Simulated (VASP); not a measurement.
These are PBE GGA with D3 dispersion (Becke-Johnson damping), VASP's PBE PAW potentials (set 64) (plane waves; VASP 6.6.1) values and carry that method's errors.

VASP input:

### POSCAR
```
C on Ru
1
    7.3799990000     0.0000000000     0.0000000000
   -3.6900000000     6.3912670000     0.0000000000
    0.0000000000     0.0000000000    24.3200000000
Ru C
28 18
Direct
  0.2379776619   0.0474101809   0.3146934948
  0.2388636107   0.0479937226   0.4836893653
  0.1900117769   0.2378155628   0.3973873545
  0.1885134752   0.2373694637   0.5661929366
  0.3809158435   0.4764580305   0.3149392180
  0.3807314306   0.4753350493   0.4835776061
  0.3333330000   0.6666670000   0.3975652300
  0.3333330000   0.6666670000   0.5655390127
  0.5235419695   0.9044578130   0.3149392180
  0.5246649507   0.9053963814   0.4835776061
  0.4762486121   0.0961327901   0.3972819094
  0.4775944059   0.0946744098   0.5663047536
  0.6666670000   0.3333330000   0.3146520975
  0.6666670000   0.3333330000   0.4835576159
  0.6198841780   0.5237513879   0.3972819094
  0.6170800039   0.5224055941   0.5663047536
  0.8094325189   0.7620223381   0.3146934948
  0.8091301119   0.7611363893   0.4836893653
  0.7621844372   0.9521962143   0.3973873545
  0.7626305363   0.9511440115   0.5661929366
  0.9525898191   0.1905674811   0.3146934948
  0.9520062774   0.1908698881   0.4836893653
  0.9038672099   0.3801158220   0.3972819094
  0.9053255902   0.3829199961   0.5663047536
  0.0955421870   0.6190841565   0.3149392180
  0.0946036186   0.6192685694   0.4835776061
  0.0478037857   0.8099882231   0.3973873545
  0.0488559885   0.8114865248   0.5661929366
  0.2223085052   0.1112023737   0.6908001844
  0.1114761789   0.2224228623   0.6909541523
  0.2225621804   0.4446703715   0.6928286531
  0.1113617566   0.5554112329   0.6928126565
  0.2221081912   0.7774378196   0.6928286531
  0.1109466834   0.8885238211   0.6909541523
  0.5551181449   0.1108653413   0.6907099640
  0.4443537320   0.2221671860   0.6905920995
  0.5557481963   0.4448818551   0.6907099640
  0.4445887671   0.5559515237   0.6928126565
  0.5553296285   0.7778918088   0.6928286531
  0.4440484763   0.8886382434   0.6928126565
  0.8887976263   0.1111061315   0.6908001844
  0.7778328140   0.2221865459   0.6905920995
  0.8891346587   0.4442518037   0.6907099640
  0.7778134541   0.5556462680   0.6905920995
  0.8888938685   0.7776914948   0.6908001844
  0.7775771377   0.8890533166   0.6909541523
```

### INCAR
```
SYSTEM=C on Ru
PREC=Normal; ENCUT=450; LREAL=Auto
LASPH=T; SYMPREC=1E-4
EDIFF=1E-6; NELM=100; NELMIN=4
ALGO=Normal; LMAXMIX=4
ISMEAR=1; SIGMA=0.1
GGA=PE; IVDW=12
LWAVE=F; LCHARG=F; LORBIT=11
LVHAR=T
DIPOL=0.5 0.5 0.5
LDIPOL=T; IDIPOL=3
```

KPOINTS:
```
Automatic mesh
0
Gamma
4 4 1
0 0 0
```

POTCAR, in this order: Ru C (PBE.64 set). Program: vasp_std. Read from the step before: WAVECAR.

Output

**OSZICAR**
```
       N       E                     dE             d eps       ncg     rms          rms(c)
DAV:   1    -0.408228061936E+03   -0.40823E+03   -0.33911E-03  2200   0.151E-01    0.250E-01
DAV:   2    -0.408458534119E+03   -0.23047E+00   -0.78795E-01  2416   0.236E+00    0.367E+00
DAV:   3    -0.408226290269E+03    0.23224E+00   -0.60913E-01  2592   0.219E+00    0.185E-01
DAV:   4    -0.408227062281E+03   -0.77201E-03   -0.14329E-02  1904   0.212E-01    0.953E-02
DAV:   5    -0.408227054912E+03    0.73693E-05   -0.13168E-03  1976   0.105E-01    0.717E-02
DAV:   6    -0.408226979521E+03    0.75391E-04   -0.33074E-04  1880   0.595E-02    0.208E-02
DAV:   7    -0.408226976707E+03    0.28140E-05   -0.27242E-05  1840   0.130E-02    0.137E-02
DAV:   8    -0.408226974880E+03    0.18269E-05   -0.27830E-06  1144   0.520E-03    0.920E-03
DAV:   9    -0.408226974485E+03    0.39524E-06   -0.97999E-07  1000   0.296E-03
   1 F= -.42408488E+03 E0= -.42408709E+03  d E =0.662706E-02
```

OUTCAR:
```
------------------------ aborting loop because EDIFF is reached ----------------------------------------
 Edisp (eV)  -15.85791
  FORCE on cell =-STRESS in cart. coord.  units (eV):
  Direction    XX          YY          ZZ          XY          YZ          ZX
  --------------------------------------------------------------------------------------
  Total     -54.93831   -54.93831    -1.71664     0.00000     0.00000     0.00000
  in kB     -76.73244   -76.73245    -2.39764     0.00000     0.00000     0.00000
  external pressure =      -51.95 kB  Pullay stress =        0.00 kB
  volume of cell :     1147.11
      direct lattice vectors                 reciprocal lattice vectors
     7.379999000  0.000000000  0.000000000     0.135501373  0.078231760  0.000000000
    -3.690000000  6.391267000  0.000000000     0.000000000  0.156463499  0.000000000
     0.000000000  0.000000000 24.320000000     0.000000000  0.000000000  0.041118421
 POSITION                                       TOTAL-FORCE (eV/Angst)
 -----------------------------------------------------------------------------------
      1.58133      0.30301      7.65335         0.004680     -0.001941      0.015790
      1.58572      0.30674     11.76333         0.002047      0.002377      0.015432
      0.52475      1.51994      9.66446         0.000045      0.001378      0.005352
      0.51534      1.51709     13.76981        -0.017205     -0.006419      0.002089
      1.05303      3.04517      7.65932        -0.000492     -0.004099     -0.004340
      1.05581      3.03799     11.76061         0.008842     -0.002215      0.015353
     -0.00000      4.26085      9.66879         0.000000      0.000000      0.002252
     -0.00000      4.26085     13.75391         0.000000      0.000000     -0.025989
      0.52629      5.78063      7.65932         0.003796      0.001624     -0.004340
      0.53111      5.78663     11.76061        -0.002503      0.008765      0.015353
      3.15998      0.61441      9.66190        -0.000624     -0.010786      0.001468
      3.17530      0.60509     13.77253         0.009636      0.010778      0.001682
      3.69000      2.13042      7.65234         0.000000      0.000000     -0.010487
      3.69000      2.13042     11.76012        -0.000000      0.000000      0.014859
      2.64210      3.34743      9.66190        -0.009029      0.005933      0.001468
      2.62637      3.33883     13.77253         0.004516     -0.013734      0.001682
      3.16175      4.87029      7.65335        -0.004021     -0.003082      0.015790
      3.16279      4.86463     11.76333         0.001035     -0.002962      0.015432
      2.11132      6.08574      9.66446        -0.001216     -0.000650      0.005352
      2.11849      6.07902     13.76981         0.014161     -0.011690      0.002089
      6.32692      1.21797      7.65335        -0.000659      0.005023      0.015790
      6.32150      1.21990     11.76333        -0.003082      0.000585      0.015432
      5.26791      2.42942      9.66190         0.009653      0.004853      0.001468
      5.26833      2.44734     13.77253        -0.014152      0.002956      0.001682
     -1.57932      3.95673      7.65932        -0.003304      0.002476     -0.004340
     -1.58693      3.95791     11.76061        -0.006339     -0.006550      0.015353
     -2.63606      5.17685      9.66446         0.001171     -0.000728      0.005352
     -2.63383      5.18643     13.76981         0.003044      0.018109      0.002089
      1.23030      0.71072     16.80026        -0.006337     -0.010847     -0.004492
      0.00195      1.42156     16.80400         0.000321      0.009324     -0.016845
      0.00167      2.84201     16.84959         0.014542      0.022810     -0.001361
     -1.22762      3.54978     16.84920         0.014538      0.011928     -0.006565
     -1.22959      4.96881     16.84959         0.012483     -0.023998     -0.001361
     -2.45987      5.67879     16.80400         0.007915     -0.004940     -0.016845
      3.68768      0.70857     16.79807         0.010511     -0.012635     -0.013377
      2.45953      1.41993     16.79520         0.001895      0.018405     -0.003731
      2.45981      2.84336     16.79807        -0.016198     -0.002785     -0.013377
      1.22960      3.55323     16.84920        -0.017599      0.006626     -0.006565
      1.22791      4.97171     16.84959        -0.027025      0.001189     -0.001361
     -0.00200      5.67952     16.84920         0.003062     -0.018554     -0.006565
      6.14934      0.71011     16.80026         0.012562     -0.000065     -0.004492
      4.92054      1.42005     16.79520        -0.016887     -0.007562     -0.003731
      4.92252      2.83933     16.79807         0.005687      0.015420     -0.013377
      3.68993      3.55128     16.79520         0.014992     -0.010844     -0.003731
      3.69035      4.97043     16.80026        -0.006225      0.010911     -0.004492
      2.45791      5.68218     16.80400        -0.008235     -0.004384     -0.016845
 -----------------------------------------------------------------------------------
    total drift:                               -0.000020      0.000008      0.012519
  FREE ENERGIE OF THE ION-ELECTRON SYSTEM (eV)
  ---------------------------------------------------
  free  energy   TOTEN  =      -424.0848820000 eV

  energy  without entropy=     -424.0915090635  energy(sigma->0) =     -424.08709102

 total charge

# of ion       s       p       d       tot
------------------------------------------
    1        0.587   0.548   6.525   7.660
    2        0.620   0.795   6.555   7.970
    3        0.620   0.795   6.557   7.972
    4        0.587   0.554   6.558   7.699
    5        0.588   0.549   6.525   7.663
    6        0.621   0.797   6.556   7.974
    7        0.620   0.793   6.556   7.969
    8        0.591   0.551   6.564   7.706
    9        0.588   0.549   6.525   7.663
   10        0.621   0.797   6.556   7.974
   11        0.621   0.795   6.558   7.974
   12        0.584   0.551   6.558   7.693
   13        0.588   0.547   6.526   7.661
   14        0.621   0.798   6.555   7.974
   15        0.621   0.795   6.558   7.974
   16        0.584   0.551   6.558   7.693
   17        0.587   0.548   6.525   7.660
   18        0.620   0.795   6.555   7.970
   19        0.620   0.795   6.557   7.972
   20        0.587   0.554   6.558   7.699
   21        0.587   0.548   6.525   7.660
   22        0.620   0.795   6.555   7.970
   23        0.621   0.795   6.558   7.974
   24        0.584   0.551   6.558   7.693
   25        0.588   0.549   6.525   7.663
   26        0.621   0.797   6.556   7.974
   27        0.620   0.795   6.557   7.972
   28        0.587   0.554   6.558   7.699
   29        0.867   1.791   0.000   2.658
   30        0.866   1.792   0.000   2.658
   31        0.867   1.795   0.000   2.662
   32        0.867   1.795   0.000   2.662
   33        0.867   1.795   0.000   2.662
   34        0.866   1.792   0.000   2.658
   35        0.866   1.792   0.000   2.658
   36        0.867   1.791   0.000   2.658
   37        0.866   1.792   0.000   2.658
...
```
(Selected blocks of OUTCAR.)

At this cut-off the stress carries a Pulay error, which pulls relaxed volumes low.

The cell is a single graphene sheet on a four-layer Ru slab. The ruthenium is stretched in plane to fit graphene's lattice, and this strain, not the Pulay error, gives most of the large in-plane stress. The sheet is in a weakly bound state, far from the metal; on real Ru(0001), graphene binds much closer over much of the surface.
